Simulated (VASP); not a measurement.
These are PBEsol GGA, VASP's PBE PAW potentials (set 64) (plane waves; VASP 6.6.1) values and carry that method's errors.

VASP ran on this input.

POSCAR:
```
VN
1
    0.0000000000     2.0379495295     2.0379495295
    2.0379495295     0.0000000000     2.0379495295
    2.0379495295     2.0379495295     0.0000000000
V N
1 1
Direct
  0.0000000000   0.0000000000   0.0000000000
  0.4877327678   0.4877327678   0.5122672322
```

**KPOINTS**
```
kpoints
0
G
 14 14 14
```

**INCAR**
```
SYSTEM  =  VN
PREC  =  Accurate; ENCUT  =  600; LREAL  =  .FALSE.
LASPH  =  .TRUE.
EDIFF  =  1E-7; NELM  =  100; ALGO  =  Normal
LMAXMIX  =  4
ISMEAR  =  1; SIGMA  =  0.1
GGA  =  PS
ISIF  =  2
LWAVE  =  .FALSE.; LCHARG  =  .FALSE.
```

POTCAR, in this order: V_sv N (PBE.64 set). Program: vasp_std.

Output of the run:

OUTCAR:
```
 ion  position               nearest neighbor table
   1  0.000  0.000  0.000-   2 1.99   2 2.04   2 2.04   2 2.04   2 2.04   2 2.09
   2  0.488  0.488  0.512-   1 1.99   1 2.04   1 2.04   1 2.04   1 2.04   1 2.09
  LATTYP: Found a face centered cubic cell.
 ALAT       =     4.0758990590
 Subroutine PRICEL returns:
 Original cell was already a primitive cell.
 Subroutine GETGRP returns: Found  8 space group operations
The static configuration has the point symmetry C_4v.
The dynamic configuration has the point symmetry C_4v.
 Subroutine INISYM returns: Found  8 space group operations
 Subroutine IBZKPT returns following result:
 Found    244 irreducible k-points:

 Following reciprocal coordinates:
            Coordinates               Weight
  0.000000  0.000000  0.000000      1.000000
  0.071429  0.000000  0.000000      8.000000
  0.142857  0.000000  0.000000      8.000000
  0.214286  0.000000  0.000000      8.000000
  0.285714  0.000000  0.000000      8.000000
  0.357143  0.000000  0.000000      8.000000
  0.428571  0.000000  0.000000      8.000000
  0.500000  0.000000  0.000000      4.000000
  0.071429  0.071429  0.000000      2.000000
  0.000000  0.071429  0.071429      4.000000
  0.142857  0.071429  0.000000      8.000000
  0.000000  0.142857  0.071429     16.000000
  0.214286  0.071429  0.000000      8.000000
  0.000000  0.214286  0.071429     16.000000
  0.285714  0.071429  0.000000      8.000000
  0.000000  0.285714  0.071429     16.000000
  0.357143  0.071429  0.000000      8.000000
  0.000000  0.357143  0.071429     16.000000
  0.428571  0.071429  0.000000      8.000000
  0.000000  0.428571  0.071429     16.000000
  0.500000  0.071429  0.000000      8.000000
  0.000000  0.500000  0.071429     16.000000
 -0.428571  0.071429  0.000000      8.000000
  0.000000 -0.428571  0.071429     16.000000
 -0.357143  0.071429  0.000000      8.000000
  0.000000 -0.357143  0.071429     16.000000
 -0.285714  0.071429  0.000000      8.000000
  0.000000 -0.285714  0.071429     16.000000
 -0.214286  0.071429  0.000000      8.000000
  0.000000 -0.214286  0.071429     16.000000
 -0.142857  0.071429  0.000000      8.000000
  0.000000 -0.142857  0.071429     16.000000
 -0.071429  0.071429  0.000000      4.000000
  0.000000 -0.071429  0.071429      8.000000
  0.142857  0.142857  0.000000      2.000000
  0.000000  0.142857  0.142857      4.000000
  0.214286  0.142857  0.000000      8.000000
  0.000000  0.214286  0.142857     16.000000
  0.285714  0.142857  0.000000      8.000000
  0.000000  0.285714  0.142857     16.000000
   k-points           NKPTS =    244   k-points in BZ     NKDIM =    244   number of bands    NBANDS=     13
   number of dos      NEDOS =    301   number of ions     NIONS =      2
   total plane-waves  NPLWV =  13824
   dimension x,y,z NGX =    24 NGY =   24 NGZ =   24
   dimension x,y,z NGXF=    48 NGYF=   48 NGZF=   48
   ions per type =               1   1
   PREC   = accura    normal or accurate (medium, high low for compatibility)
   ISTART =      0    job   : 0-new  1-cont  2-samecut
   ICHARG =      2    charge: 1-file 2-atom 10-const
   ISPIN  =      1    spin polarized calculation?
   LNONCOLLINEAR =      F non collinear calculations
   LSORBIT =      F    spin-orbit coupling
   INIWAV =      1    electr: 0-lowe 1-rand  2-diag
   ENCUT  =  600.0 eV  44.10 Ry    6.64 a.u.   5.76  5.76  5.76*2*pi/ulx,y,z
   NELM   =    100;   NELMIN=  2; NELMDL= -5     # of ELM steps
   EDIFF  = 0.1E-06   stopping-criterion for ELM
   LREAL  =      F    real-space projection
   NLSPLINE    = F    spline interpolate recip. space projectors
   LMAXMIX     =    4 max onsite mixed and CHGCAR
...
```

File OSZICAR:
```
       N       E                     dE             d eps       ncg     rms          rms(c)
DAV:   1     0.158250116141E+03    0.15825E+03   -0.10960E+04  6344   0.175E+03
DAV:   2    -0.173638891595E+02   -0.17561E+03   -0.17025E+03  6714   0.451E+02
DAV:   3    -0.256133440096E+02   -0.82495E+01   -0.80922E+01  6908   0.101E+02
DAV:   4    -0.257377012017E+02   -0.12436E+00   -0.12412E+00  7144   0.118E+01
DAV:   5    -0.257392454012E+02   -0.15442E-02   -0.15432E-02  7067   0.118E+00    0.330E+01
DAV:   6    -0.215672624659E+02    0.41720E+01   -0.30845E+01  8278   0.744E+01    0.937E+00
DAV:   7    -0.206968734473E+02    0.87039E+00   -0.74136E+00  7543   0.356E+01    0.106E+01
DAV:   8    -0.206089248784E+02    0.87949E-01   -0.10181E+00  6738   0.156E+01    0.258E+00
DAV:   9    -0.205539567981E+02    0.54968E-01   -0.14583E-01  7198   0.604E+00    0.367E-01
DAV:  10    -0.205537102616E+02    0.24654E-03   -0.84284E-03  6579   0.112E+00    0.305E-01
DAV:  11    -0.205534710555E+02    0.23921E-03   -0.66073E-04  6569   0.372E-01    0.404E-02
DAV:  12    -0.205534763056E+02   -0.52502E-05   -0.36808E-05  6434   0.603E-02    0.512E-02
DAV:  13    -0.205534714233E+02    0.48824E-05   -0.16488E-05  6479   0.486E-02    0.365E-03
DAV:  14    -0.205534714144E+02    0.88280E-08   -0.35085E-07  6649   0.621E-03
   1 F= -.20553471E+02 E0= -.20553426E+02  d E =-.136261E-03
```

**OUTCAR**
```
------------------------ aborting loop because EDIFF is reached ----------------------------------------
  FORCE on cell =-STRESS in cart. coord.  units (eV):
  Direction    XX          YY          ZZ          XY          YZ          ZX
  --------------------------------------------------------------------------------------
  Total       -0.0236786     -0.0236786      0.1389022      0.0000000      0.0000000     -0.0000000
  in kB       -2.2410752     -2.2410752     13.1464821      0.0000000      0.0000000     -0.0000000
  external PRESSURE =       2.8881106 kB  Pullay stress =       0.0000000 kB
  volume of cell :       16.93
      direct lattice vectors                 reciprocal lattice vectors
     0.000000000  2.037949530  2.037949530    -0.245344643  0.245344643  0.245344643
     2.037949530  0.000000000  2.037949530     0.245344643 -0.245344643  0.245344643
     2.037949530  2.037949530  0.000000000     0.245344643  0.245344643 -0.245344643
 POSITION                                       TOTAL-FORCE (eV/Angst)
 -----------------------------------------------------------------------------------
      0.00000      0.00000      0.00000         0.000000      0.000000     -0.302744
      2.03795      2.03795      1.98795         0.000000      0.000000      0.302744
 -----------------------------------------------------------------------------------
    total drift:                               -0.000000     -0.000000      0.000123
  FREE ENERGIE OF THE ION-ELECTRON SYSTEM (eV)
  ---------------------------------------------------
  free  energy   TOTEN  =       -20.5534714144 eV

  energy  without entropy=      -20.5533351531  energy(sigma->0) =      -20.55342599
```
(Selected blocks of OUTCAR.)

OUTCAR:
```
 val. band max:       12.3566748940   @ k =   0.0714  -0.2857   0.3571

 cond. band min:      12.3707512818   @ k =   0.2857   0.2143   0.0714


 Fermi energy:        12.3614407403

 k-point     1 :       0.0000    0.0000    0.0000
  band No.  band energies     occupation
      1     -52.8256      2.00000
      2     -26.5504      2.00000
      3     -26.5486      2.00000
      4     -26.5486      2.00000
      5      -5.8438      2.00000
      6       9.9051      2.00000
      7       9.9051      2.00000
      8       9.9335      2.00000
      9      10.7209      2.00000
     10      10.8824      2.00000
     11      10.8824      2.00000
     12      11.8285      2.00000
     13      11.9752      2.00000

 k-point     2 :       0.0714    0.0000    0.0000
  band No.  band energies     occupation
      1     -52.8213      2.00000
      2     -26.5787      2.00000
      3     -26.5523      2.00000
      4     -26.5512      2.00000
      5      -5.7327      2.00000
      6       9.1153      2.00000
      7       9.3787      2.00000
      8       9.5259      2.00000
      9      10.8676      2.00000
     10      10.9417      2.00000
     11      11.2181      2.00000
     12      12.4627     -0.05286
     13      12.5640     -0.01471

 k-point     3 :       0.1429    0.0000    0.0000
  band No.  band energies     occupation
      1     -52.8092      2.00000
      2     -26.6602      2.00000
      3     -26.5597      2.00000
      4     -26.5586      2.00000
      5      -5.4111      2.00000
      6       7.9659      2.00000
      7       8.4849      2.00000
      8       8.5612      2.00000
      9      11.1637      2.00000
     10      11.1889      2.00000
     11      11.6845      2.00000
     12      13.5897     -0.00000
     13      13.6538     -0.00000

 k-point     4 :       0.2143    0.0000    0.0000
  band No.  band energies     occupation
      1     -52.7916      2.00000
      2     -26.7763      2.00000
      3     -26.5704      2.00000
...
```

The compound is VN in the rock salt structure, which distorts at low temperature. This cell was strained or had an atom moved on purpose. The run is not spin-polarised, so no magnetic state was tried. VASP warned that the highest band is occupied, so more bands are needed.
